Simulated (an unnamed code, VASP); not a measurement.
# TiBr2 (2H-TiBr2 bilayer, 2H (AA')) in two plane-wave programs, part 2 of 2

One calculation is typed for both programs; each brings its own data sets and cutoff. How far apart do they land? The structure shown is the end of the unnamed-code relaxation below.

VASP 6.6.1 and the unnamed code.

So far: The structure; the unnamed code: relaxation, PBE with D4.

## Step 3: VASP: single point, PBE with D4

Level of this step: PBE with D4, no spin polarisation; plane waves and PAW (Br, Ti_sv) (VASP).

The same cell, functional, mesh and smearing now go to VASP, with its own data sets and cutoff.

Lines of VASP's logs that name or quote its potential files are left out.

File INCAR:

```
SYSTEM = TiBr2
PREC = Accurate
ENCUT = 400
EDIFF = 1E-06
NELM = 100
ISMEAR = -1
SIGMA = 0.05
LREAL = .FALSE.
ALGO = Normal
GGA = PE
IVDW = 13
NBANDS = 32
LASPH = .TRUE.
LORBIT = 11
LWAVE = .FALSE.
LCHARG = .FALSE.
KPAR = 2
ISIF = 0
LDIPOL = .TRUE.
IDIPOL = 3
DIPOL = 0.5 0.5 0.5
LVHAR = .TRUE.
```

File POSCAR:

```
TiBr2
1.0
    3.4327065820      0.0000000000      0.0000000000
   -1.7163532910      2.9728111038      0.0000000000
    0.0000000000      0.0000000000     51.6032940707
Br Ti
4 2
Direct
    0.3333333333      0.6666666667      0.4023971089
    0.3333333333      0.6666666667      0.4678437787
    0.0000000000      0.0000000000      0.5321562213
    0.0000000000      0.0000000000      0.5976028911
    0.0000000000      0.0000000000      0.4351340404
    0.3333333333      0.6666666667      0.5648659596
```

File KPOINTS:

```
Automatic mesh
0
Gamma
12 12 1
0 0 0
```

Potentials, in the order of the species: Br and Ti_sv (PBE family, release 64).

The run is started by

```console
mpirun -np 2 vasp_std
```

Numbers of over 12 decimals in the logs are rounded to 6 here.

What it wrote:

```text
[banner, memory and clock lines left out]
running    2 mpi-ranks, on    1 nodes
 distrk:  each k-point on    1 cores,    2 groups
 distr:  one band on    1 cores,    1 groups

 POSCAR found type information on POSCAR BrTi
 POSCAR found :  2 types and       6 ions
 LDA part: xc-table for (Slater+PW92), standard interpolation
|                                                                             |
|           W    W    AA    RRRRR   N    N  II  N    N   GGGG   !!!           |
|           W    W   A  A   R    R  NN   N  II  NN   N  G    G  !!!           |
|           W    W  A    A  R    R  N N  N  II  N N  N  G       !!!           |
|           W WW W  AAAAAA  RRRRR   N  N N  II  N  N N  G  GGG   !            |
|           WW  WW  A    A  R   R   N   NN  II  N   NN  G    G                |
|           W    W  A    A  R    R  N    N  II  N    N   GGGG   !!!           |
|                                                                             |
|     One of the lattice vectors is very long (>50 A), but AMIN is rather     |
|     large. This can spoil convergence since charge sloshing might occur     |
|     along the long lattice vector. If problems with convergence are         |
|     observed, try to decrease AMIN to a smaller value (e.g. 0.01).          |
|     Note: This warning only applies if the self-consistency cycle is        |
|     used.                                                                   |
|                                                                             |

 POSCAR, INCAR and KPOINTS ok, starting setup
 FFT: planning ... GRIDC
 FFT: planning ... GRID_SOFT
 FFT: planning ... GRID
 WAVECAR not read
 entering main loop
       N       E                     dE             d eps       ncg     rms          rms(c)
DAV:   1     0.473210055453E+03    0.47321E+03   -0.20326E+04  1536   0.105E+03
DAV:   2     0.430489251957E+02   -0.43016E+03   -0.42374E+03  1680   0.300E+02
DAV:   3    -0.255260694213E+02   -0.68575E+02   -0.68222E+02  1848   0.115E+02
DAV:   4    -0.309125275029E+02   -0.53865E+01   -0.53815E+01  1832   0.313E+01
DAV:   5    -0.314272990995E+02   -0.51477E+00   -0.51475E+00  1752   0.591E+00    0.149E+01
DAV:   6    -0.292800465223E+02    0.21473E+01   -0.17390E+01  1704   0.298E+01    0.575E+00
DAV:   7    -0.290398793414E+02    0.24017E+00   -0.36489E+00  1640   0.133E+01    0.320E+00
DAV:   8    -0.289566159857E+02    0.83263E-01   -0.57918E-01  1768   0.513E+00    0.126E+00
DAV:   9    -0.289595641733E+02   -0.29482E-02   -0.47472E-02  1864   0.109E+00    0.630E-01
DAV:  10    -0.289558423579E+02    0.37218E-02   -0.24887E-02  1672   0.119E+00    0.141E-01
DAV:  11    -0.289556979328E+02    0.14443E-03   -0.12730E-03  1544   0.274E-01    0.591E-02
DAV:  12    -0.289555399797E+02    0.15795E-03   -0.25635E-04  1528   0.747E-02    0.250E-02
DAV:  13    -0.289555400308E+02   -0.51101E-07   -0.97996E-05  1528   0.404E-02    0.201E-02
DAV:  14    -0.289557199616E+02   -0.17993E-03   -0.13666E-04  1496   0.415E-02    0.110E-02
[...]
DAV:  18    -0.289561610179E+02   -0.10776E-03   -0.78003E-06  1352   0.105E-02    0.441E-03
DAV:  19    -0.289561668625E+02   -0.58445E-05   -0.10114E-06  1000   0.742E-03    0.237E-03
DAV:  20    -0.289561808609E+02   -0.13998E-04   -0.55169E-07  1016   0.343E-03    0.106E-03
DAV:  21    -0.289562036698E+02   -0.22809E-04   -0.93365E-07   992   0.282E-03    0.872E-04
DAV:  22    -0.289562076300E+02   -0.39602E-05   -0.14888E-07   920   0.210E-03    0.106E-03
DAV:  23    -0.289562158261E+02   -0.81960E-05   -0.29053E-07   952   0.199E-03    0.363E-04
DAV:  24    -0.289562177125E+02   -0.18865E-05   -0.91000E-08   904   0.133E-03    0.414E-04
DAV:  25    -0.289562186760E+02   -0.96343E-06   -0.32738E-08   840   0.852E-04
   1 F= -.30447107E+02 E0= -.30447063E+02  d E =-.887818E-04
```

Hardware: 2 MPI ranks of Intel Xeon Platinum 8259CL at 2.50GHz (Skylake/Cascade Lake), shared host.

From OUTCAR (step 3):

```text
ion  position               nearest neighbor table
   1  0.333  0.667  0.402-   5 2.60   5 2.60   5 2.60
   2  0.333  0.667  0.468-   5 2.60   5 2.60   5 2.60
   3  0.000  0.000  0.532-   6 2.60   6 2.60   6 2.60
   4  0.000  0.000  0.598-   6 2.60   6 2.60   6 2.60
   5  0.000  0.000  0.435-   2 2.60   2 2.60   2 2.60   1 2.60   1 2.60   1 2.60
   6  0.333  0.667  0.565-   3 2.60   3 2.60   3 2.60   4 2.60   4 2.60   4 2.60

  LATTYP: Found a hexagonal cell.
 ALAT       =     3.4327065820
 C/A-ratio  =    15.0328298787

 Subroutine GETGRP returns: Found 12 space group operations
 (whereof  6 operations were pure point group operations)

The static configuration has the point symmetry C_3v.
 The point group associated with its full space group is D_3d.

 Found     19 irreducible k-points:

   k-points           NKPTS =     19   k-points in BZ     NKDIM =     19   number of bands    NBANDS=     32

   dimension x,y,z NGX =    24 NGY =   24 NGZ =  350
   dimension x,y,z NGXF=    48 NGYF=   48 NGZF=  700

   ENCUT  =  400.0 eV  29.40 Ry    5.42 a.u.   5.60  5.60 84.15*2*pi/ulx,y,z

   NELECT =      52.0000    total number of electrons

 k-points in reciprocal lattice and weights: Automatic mesh
   0.00000000  0.00000000  0.00000000       0.007
   0.08333333 -0.00000000  0.00000000       0.042
   0.16666667 -0.00000000  0.00000000       0.042
   0.25000000 -0.00000000  0.00000000       0.042
   0.33333333 -0.00000000  0.00000000       0.042
   0.41666667 -0.00000000  0.00000000       0.042
   0.50000000 -0.00000000  0.00000000       0.021
   0.08333333  0.08333333  0.00000000       0.042
   0.16666667  0.08333333  0.00000000       0.083
[...]
0.33333333  0.25000000  0.00000000       0.083
   0.33333333  0.33333333  0.00000000       0.014

 dipolmoment           0.000000      0.000000     -0.000000 electrons x Angstroem

 average (electrostatic) potential at core
       1 -68.7429       2 -68.7564       3 -68.7564       4 -68.7429       5 -83.0301
       6 -83.0301

 E-fermi :  -1.0887

 k-point     1 :       0.0000    0.0000    0.0000
  band No.  band energies     occupation
    ...
     22      -4.3994      2.00000
     23      -4.3666      2.00000
     24      -4.3665      2.00000
     25      -1.7627      2.00000
     26      -1.5783      1.99989
     27      -0.4264      0.00000
     28      -0.4264      0.00000
     29      -0.3958      0.00000
     30      -0.3955      0.00000
     31      -0.2705      0.00000
    ...

 k-point     2 :       0.0833   -0.0000    0.0000
  band No.  band energies     occupation
    ...
     22      -4.6320      2.00000
     23      -4.5078      2.00000
     24      -4.4713      2.00000
     25      -1.7617      2.00000
     26      -1.6238      1.99996
     27      -0.5009      0.00002
     28      -0.4565      0.00001
     29      -0.4291      0.00000
     30      -0.3961      0.00000
     31      -0.3195      0.00000
    ...

 k-point     3 :       0.1667   -0.0000    0.0000
  band No.  band energies     occupation
    ...
     22      -4.8419      2.00000
     23      -4.7701      2.00000
     24      -4.7315      2.00000
     25      -1.8171      2.00000
     26      -1.7821      2.00000
     27      -0.6218      0.00018
     28      -0.4755      0.00001
     29      -0.4072      0.00000
     30      -0.3730      0.00000
     31      -0.3206      0.00000
    ...

  DFT-D4 for vdW energy calculation

  Edisp (eV):   -1.49089

  energy-cutoff  :      400.00
  volume of cell :      526.60
      direct lattice vectors                 reciprocal lattice vectors
     3.432706582  0.000000000  0.000000000     0.291315315  0.168190976  0.000000000
    -1.716353291  2.972811104  0.000000000     0.000000000  0.336381951  0.000000000
     0.000000000  0.000000000 51.603294071     0.000000000  0.000000000  0.019378608

 POSITION                                       TOTAL-FORCE (eV/Angst)
 -----------------------------------------------------------------------------------
     -0.00000      1.98187     20.76502        -0.000000      0.000000     -0.016728
     -0.00000      1.98187     24.14228         0.000000      0.000000      0.010412
      0.00000      0.00000     27.46101        -0.000000     -0.000000     -0.010412
      0.00000      0.00000     30.83828         0.000000     -0.000000      0.016728
      0.00000      0.00000     22.45435         0.000000     -0.000000      0.001643
     -0.00000      1.98187     29.14894         0.000000      0.000000     -0.001643
 -----------------------------------------------------------------------------------
    total drift:                                0.000001     -0.000000      0.000000

  FREE ENERGIE OF THE ION-ELECTRON SYSTEM (eV)
  ---------------------------------------------------
  free  energy   TOTEN  =       -30.4471071794 eV

  energy  without entropy=      -30.4470183976  energy(sigma->0) =      -30.44706279

 vacuum level on the upper side and lower side of the slab         2.441         2.441

 total charge
# of ion       s       p       d       tot
------------------------------------------
    1        1.614   3.260   0.039   4.913
    2        1.615   3.260   0.040   4.915
    3        1.615   3.260   0.040   4.915
    4        1.614   3.260   0.039   4.913
    5        2.128   6.096   1.962  10.187
    6        2.128   6.096   1.962  10.187
--------------------------------------------------
tot         10.715  25.233   4.083  40.030

[... 3 further parts left out ...]
```

This run has no spin polarisation, so a moment on Ti, if there is one, isn't seen.

## Step 4: Side by side

Known differences besides the potentials themselves: the unnamed code cuts the interaction across the vacuum, VASP repeats the sheet with a dipole correction; the cutoff is 420 eV in the unnamed code and 400 eV in VASP. Total energies have different zeros and are not compared.

Compared:

| quantity | unnamed code | VASP | difference |
| --- | --- | --- | --- |
| gap on the k mesh (eV) | 0.720 | 0.719 | +0.002 |

At this near-relaxed geometry the largest component of a force difference is 15 meV/Å. A gap on the mesh is an upper bound, since the band edges may lie between its points.

## Step 5: What came out

```
difference in gap on the k mesh (single point, PBE with D4) : 0.0016 eV
r.m.s. force difference (single point, PBE with D4)         : 6.3 meV/Å
```

In words: The r.m.s. force difference is 6.3 meV/Å (single point, PBE with D4), within the 12 meV/Å picked in this series as the mark of a large difference. Such differences can come from data sets, numerical settings and the points named under the comparisons, not from the functional's error against experiment.

[Lines on the potential files, build, host, timing and source positions are cut from VASP's logs without a mark.]

[Logs are printed without paths, hosts, clocks, repeated set-up lines and the standing remarks that a program may print on its own settings, such as how far it seeks lower states.]

[Hosts, paths, dates, database ids (printed as entryN), source tags and the programs' standing remarks are cut or masked in the printed files.]
